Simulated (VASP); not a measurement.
# PdS2 in VASP: relaxation of the atoms with PBE

Aim: the relaxation of the atoms of PdS2 with PBE.

Everything below comes from runs of VASP 6.6.1. Logs are shortened: lines on timing, memory, paths and dates and some standing lists are left out, and cuts for length are marked.

## Step 1: The cell of the first run

The cell holds a sheet with vacuum, 3 atoms: a = 3.908 Å, b = 3.820 Å, c = 30.000 Å, α = 90.00°, β = 90.00°, γ = 120.76°.

## Step 2: Relaxation of the atoms, PBE

The input, INCAR:

```
SYSTEM = PdS2
PREC     = Accurate       ! precision mode
ENCUT    = 520            ! plane-wave cutoff, eV
EDIFF    = 1E-6           ! SCF threshold, eV
ISMEAR   = 1              ! smearing method
SIGMA    = 0.2            ! smearing width, eV
LREAL    = .False.        ! projectors in reciprocal space
LASPH    = .True.         ! aspherical terms in the spheres
NELM     = 100            ! most SCF steps
ALGO     = Normal         ! electronic algorithm
ISIF     = 2              ! what is computed and relaxed
LWAVE    = .False.        ! write WAVECAR
LCHARG   = .False.        ! write CHGCAR
LDIPOL   = .True.       
IDIPOL   = 3            
DIPOL    = 0.5 0.5 0.333
GGA      = PE             ! functional
IBRION   = 2              ! ionic algorithm
NSW      = 80             ! ionic steps
EDIFFG   = -0.001         ! ionic threshold
KPAR     = 4
```

The input, KPOINTS:

```
regular mesh
0
Gamma
  12 12 1
  0 0 0
```

The input, POSCAR:

```
PdS2
1.0
    3.9077347186      0.0000000000      0.0000000000
   -1.9538673593      3.2826716114      0.0000000000
    0.0000000000      0.0000000000     30.0000000000
Pd S
1 2
Direct
    0.3149789943      0.6299579886      0.3333333333
    0.6758438362      0.3516876724      0.3682826591
    0.6758438362      0.3516876724      0.2983840076
```

Potentials or basis: VASP PAW PBE potentials, release 64 (Pd, S).

On the command line:

```
$ cat potpaw_PBE.64/Pd/POTCAR potpaw_PBE.64/S/POTCAR > POTCAR
$ mpirun -np 4 vasp_std > vasp.out
```

OUTCAR:

```text
SYSTEM = PdS2
   PREC = Accurate
   ENCUT = 520
   EDIFF = 1E-6
   ISMEAR = 1
   LREAL = .False.
   LASPH = .True.
   NELM = 100
   ISIF = 2
   GGA = PE
   IBRION = 2
   NSW = 80
   EDIFFG = -0.001

 ion  position               nearest neighbor table
   1  0.315  0.630  0.333-   3 2.40   3 2.40   2 2.40   2 2.40   3 2.59   2 2.59
   2  0.676  0.352  0.368-   3 2.10   1 2.40   1 2.40   1 2.59
   3  0.676  0.352  0.298-   2 2.10   1 2.40   1 2.40   1 2.59

  Warning from LATTYP: Monoclinic adjustment (A1->A3, A2->A1, A3->A2)!
  LATTYP: Found a base centered orthorhombic cell.
 ALAT       =     3.9077347186
 B/A-ratio  =     1.6800892833
 C/A-ratio  =     7.6770820335

  Lattice vectors:

 A1 = (   1.9538673593,  -3.2826716114,   0.0000000000)
 A2 = (   1.9538673593,   3.2826716114,   0.0000000000)
 A3 = (   0.0000000000,   0.0000000000,  30.0000000000)

Analysis of symmetry for initial positions (statically):
=====================================================================
 Subroutine PRICEL returns:
 Original cell was already a primitive cell.

 Routine SETGRP: Setting up the symmetry group for a
 base centered orthorhombic supercell.

 Subroutine GETGRP returns: Found  4 space group operations
 (whereof  2 operations were pure point group operations)
 out of a pool of  8 trial point group operations.

The static configuration has the point symmetry C_1h.
 The point group associated with its full space group is C_2v.

Analysis of symmetry for dynamics (positions and initial velocities):
=====================================================================
 Subroutine PRICEL returns:
 Original cell was already a primitive cell.

 Routine SETGRP: Setting up the symmetry group for a
 base centered orthorhombic supercell.

 Subroutine GETGRP returns: Found  4 space group operations
 (whereof  2 operations were pure point group operations)
 out of a pool of  8 trial point group operations.

The dynamic configuration has the point symmetry C_1h.
 The point group associated with its full space group is C_2v.

 Subroutine INISYM returns: Found  4 space group operations
 (whereof  2 operations are pure point group operations),
 and found     1 'primitive' translations

----------------------------------------------------------------------------------------

                                     Primitive cell

  volume of cell :     384.8343

  direct lattice vectors                    reciprocal lattice vectors
     3.907734719  0.000000000  0.000000000     0.255902734  0.152314961  0.000000000
    -1.953867359  3.282671611  0.000000000     0.000000000  0.304629923  0.000000000
     0.000000000  0.000000000 30.000000000     0.000000000  0.000000000  0.033333333

  length of vectors
     3.907734719  3.820147977 30.000000000     0.297802043  0.304629923  0.033333333

  position of ions in fractional coordinates (direct lattice)
     0.314978994  0.629957989  0.333333333
     0.675843836  0.351687672  0.368282659
     0.675843836  0.351687672  0.298384008

  ion indices of the primitive-cell ions
   primitive index   ion index
                 1           1
                 2           2
                 3           3

----------------------------------------------------------------------------------------

 KPOINTS: regular mesh

Automatic generation of k-mesh.
 Grid dimensions read from file:
 generate k-points for:   12   12    1

 Generating k-lattice:

  Cartesian coordinates                     Fractional coordinates (reciprocal lattice)
     0.021325228  0.012692913  0.000000000     0.083333333 -0.000000000  0.000000000
     0.000000000  0.025385827  0.000000000     0.000000000  0.083333333  0.000000000
     0.000000000  0.000000000  0.033333333     0.000000000  0.000000000  1.000000000

  Length of vectors
     0.024816837  0.025385827  0.033333333

  Shift w.r.t. Gamma in fractional coordinates (k-lattice)
     0.000000000  0.000000000  0.000000000

 Subroutine IBZKPT returns following result:
 ===========================================

 Found     43 irreducible k-points:

 Following reciprocal coordinates:
            Coordinates               Weight
  0.000000  0.000000  0.000000      1.000000
  0.083333  0.000000  0.000000      4.000000
  0.166667  0.000000  0.000000      4.000000
  0.250000  0.000000  0.000000      4.000000
  0.333333  0.000000  0.000000      4.000000
  0.416667  0.000000  0.000000      4.000000
[... 16 lines left out ...]
  0.333333  0.166667  0.000000      4.000000
  0.416667  0.166667  0.000000      4.000000
 [... further k-points ...]
   k-points           NKPTS =     43   k-points in BZ     NKDIM =     43   number of bands    NBANDS=     15
   number of dos      NEDOS =    301   number of ions     NIONS =      3
   total plane-waves  NPLWV = 188160
   dimension x,y,z NGX =    30 NGY =   28 NGZ =  224
   dimension x,y,z NGXF=    60 NGYF=   56 NGZF=  448
   ions per type =               1   2
   NGX,Y,Z   is equivalent  to a cutoff of  12.76, 12.19, 12.41 a.u.
   NGXF,Y,Z  is equivalent  to a cutoff of  25.53, 24.37, 24.83 a.u.
 SYSTEM =  PdS2
   PREC   = accura    normal or accurate (medium, high low for compatibility)
   ISTART =      0    job   : 0-new  1-cont  2-samecut
   ICHARG =      2    charge: 1-file 2-atom 10-const
   ISPIN  =      1    spin polarized calculation?
   LNONCOLLINEAR =      F non collinear calculations
   LSORBIT =      F    spin-orbit coupling
   LASPH  =      T    aspherical Exc in radial PAW
   ENCUT  =  520.0 eV  38.22 Ry    6.18 a.u.   7.27  7.10 55.78*2*pi/ulx,y,z
   NELM   =    100;   NELMIN=  2; NELMDL= -5     # of ELM steps
   EDIFF  = 0.1E-05   stopping-criterion for ELM
   LREAL  =      F    real-space projection
   EDIFFG = -.1E-02   stopping-criterion for IOM
   NSW    =     80    number of steps for IOM
   IBRION =      2    ionic relax: 0-MD 1-quasi-New 2-CG
   NFREE  =      1    steps in history (QN), initial steepest desc. (CG)
   ISIF   =      2    stress and relaxation
   ISYM   =      2    0-nonsym 1-usesym 2-fastsym
   POTIM  = 0.5000    time-step for ionic-motion
   TEBEG  =    0.0;   TEEND  =   0.0 temperature during run
   PSTRESS=    0.0 pullay stress
   NELECT =      22.0000    total number of electrons
   NUPDOWN=      -1.0000    fix difference up-down
   EMIN   =  10.00;   EMAX   =-10.00  energy-range for DOS
   EFERMI =   0.00;   METHOD = LEGACY
   ISMEAR =     1;   SIGMA  =   0.20  broadening in eV -4-tet -1-fermi 0-gaus
   EFERMI_NEDOS =   21; number of points for ismear=-14 and -15
   IALGO  =     38    algorithm
   IMIX   =      4    mixing-type and parameters
     AMIX     =   0.40;   BMIX     =  1.00
     AMIX_MAG =   1.60;   BMIX_MAG =  1.00
  volume/ion in A,a.u.               =     128.28       865.66
  Fermi-wavevector in a.u.,A,eV,Ry     =   0.630654  1.191763  5.411369  0.397724
  Thomas-Fermi vector in A             =   1.693361
   LORBIT       =      0    0 simple, 1 ext, 2 COOP (PROOUT), +10 PAW based schemes
   GGA     = PE    functional components
   LHFCALC =     F    Hartree Fock is set to
   AEXX    =    0.0000 exact exchange contribution
   IVDW    =     0    specifies the selected vdW correction
   LEPSILON=     F    determine dielectric tensor
   LRPA    =     F    only Hartree local field effects (RPA)
 conjugate gradient relaxation of ions
 non-spin polarized calculation
 Methfessel and Paxton  Order N= 1 SIGMA  =   0.20
  energy-cutoff  :      520.00
  volume of cell :      384.83
 maximum number of plane-waves:     10408
 NGX is ok and might be reduce to    30
   NGX = 15   NGY = 15   NGZ =111

 dipolmoment           0.000000      0.000000     -0.000005 electrons x Angstroem

--------------------------------------- Ionic step        1  -------------------------------------------

 number of electron      22.0000002 magnetization

 Free energy of the ion-electron system (eV)
  ---------------------------------------------------
  ext. energy  EPLUGINS =         0.00000000
  ---------------------------------------------------
  free energy    TOTEN  =       -13.27830835 eV

  energy without entropy =      -13.27857256  energy(sigma->0) =      -13.27839642

------------------------ aborting loop because EDIFF is reached ----------------------------------------

  FORCE on cell =-STRESS in cart. coord.  units (eV):
  Direction    XX          YY          ZZ          XY          YZ          ZX
  --------------------------------------------------------------------------------------
  -------------------------------------------------------------------------------------
  Total        1.2334952      1.0570710     -0.1157347      0.0000000      0.0000000      0.0000000
  in kB        5.1353999      4.4008948     -0.4818371      0.0000000      0.0000000      0.0000000
  external PRESSURE =       3.0181525 kB  Pullay stress =       0.0000000 kB
[... 209 lines left out ...]
--------------------------------------- Ionic step        7  -------------------------------------------

 number of electron      22.0000002 magnetization

 dipolmoment           0.000000      0.000000      0.000000 electrons x Angstroem

 Free energy of the ion-electron system (eV)
  ---------------------------------------------------
  ext. energy  EPLUGINS =         0.00000000
  ---------------------------------------------------
  free energy    TOTEN  =       -13.27839728 eV

  energy without entropy =      -13.27870336  energy(sigma->0) =      -13.27849931

 E-fermi :  -2.5423     XC(G=0):  -1.9036

 val. band max:       -2.5801126524   @ k =   0.0833   0.0000   0.0000
 cond. band min:      -2.5179566810   @ k =  -0.2500   0.0833   0.0000
 fundamental gap:      0.0621559714
 Fermi energy:        -2.5423160693

 k-point     1 :       0.0000    0.0000    0.0000
  band No.  band energies     occupation
      1     -19.1941      2.00000
      2     -14.6581      2.00000
      3      -8.9904      2.00000
      4      -8.7672      2.00000
      5      -8.5605      2.00000
      6      -7.2638      2.00000
      7      -6.0812      2.00000
      8      -4.5844      2.00000
      9      -2.9610      2.01169
     10      -2.9079      2.02676
     11      -2.4166      0.13509
     12      -1.9755     -0.00046
     13      -1.5559     -0.00000
     14      -0.7442     -0.00000
[... 401 lines left out ...]
      2     -14.5186      2.00000
      3      -9.2523      2.00000
      4      -8.2096      2.00000
      5      -7.8092      2.00000
      6      -7.4934      2.00000
      7      -6.0343      2.00000
      8      -5.7469      2.00000
      9      -5.5655      2.00000
     10      -4.5815      2.00000
     11      -4.5621      2.00000
     12      -1.9965     -0.00078
     13      -0.1665     -0.00000
     14       2.5494      0.00000
     15       3.1708      0.00000

 [... further k-points ...]

------------------------ aborting loop because EDIFF is reached ----------------------------------------

 vacuum level on the upper side and lower side of the slab       (xc-potential included)        -0.012        -0.012

  FORCE on cell =-STRESS in cart. coord.  units (eV):
  Direction    XX          YY          ZZ          XY          YZ          ZX
  --------------------------------------------------------------------------------------
  -------------------------------------------------------------------------------------
  Total        1.2658229      1.0882038     -0.0225715      0.0000000      0.0000000      0.0000000
  in kB        5.2699897      4.5305096     -0.0939717      0.0000000      0.0000000      0.0000000
  external PRESSURE =       3.2355092 kB  Pullay stress =       0.0000000 kB
[... 18 lines left out ...]
  FREE ENERGIE OF THE ION-ELECTRON SYSTEM (eV)
  ---------------------------------------------------
  free  energy   TOTEN  =       -13.2783972840 eV

  energy  without entropy=      -13.2787033639  energy(sigma->0) =      -13.27849931

 reached required accuracy - stopping structural energy minimisation

 vacuum level on the upper side and lower side of the slab         1.556         1.556
```

It took 3.8 min on 4 MPI ranks of AMD EPYC 7R43 (Zen 3), shared host; peak memory 0.65 GiB.

Results:

- Free energy: -13.2784 eV
- Energy gained by relaxing: 0.0 meV/atom
- Ionic steps: 7
- Band gap on the k mesh: zero (bands 11 and 12 overlap by 0.10 eV)

Final structure:
```
CELL_PARAMETERS angstrom
3.90773 0.00000 0.00000
-1.95387 3.28267 0.00000
0.00000 0.00000 30.00000
ATOMIC_POSITIONS crystal
Pd 0.31516 0.63032 0.33333
S 0.67575 0.35151 0.36822
S 0.67575 0.35151 0.29844
```

The gap in the log of VASP goes by the Fermi energy; the results here count the filled bands.